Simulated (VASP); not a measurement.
MnF2 (rutile) relaxed at rising pressure, in one space group throughout; other phases were not tried. The pressures are those reached. Level of theory: LDA (Ceperley-Alder, Perdew-Zunger), VASP's LDA PAW potentials (set 64) (plane waves; VASP).

```csv
P (GPa),V (Å³/atom),k-mesh
0.07,12.136,5×5×7
4.98,11.656,5×5×7
9.96,11.257,5×5×7
20.18,10.593,5×5×7
30.08,10.088,5×5×7
```

All five rows share one k-mesh. The runs start from antiparallel Mn moments of 4.4 μB (high spin).

**Question.** Fit an equation of state and predict the volume at 45.16 GPa.

**Answer.** Least squares on the third-order Birch-Murnaghan form, P = (3B0/2)(y⁷ − y⁵)[1 + (3/4)(B′ − 4)(y² − 1)] with y = (V0/V)^(1/3), gives V0 = 12.141 Å³/atom, B0 = 114 GPa and B′ = 3.9, and so 9.484 Å³/atom. The run gave 8.296 Å³/atom, -12.5 % from the fit. It used a denser mesh (8×8×10) and a metal's smearing, but a drop this large is no mesh effect. It points to a change of electronic state, most likely a collapse of the high-spin Mn moments, which an equation of state fitted to the high-spin rows can't foresee.

Pressures at which the relaxation failed are left out.

The compound is MnF2 in the rutile structure. Only the antiferromagnetic start was tried.
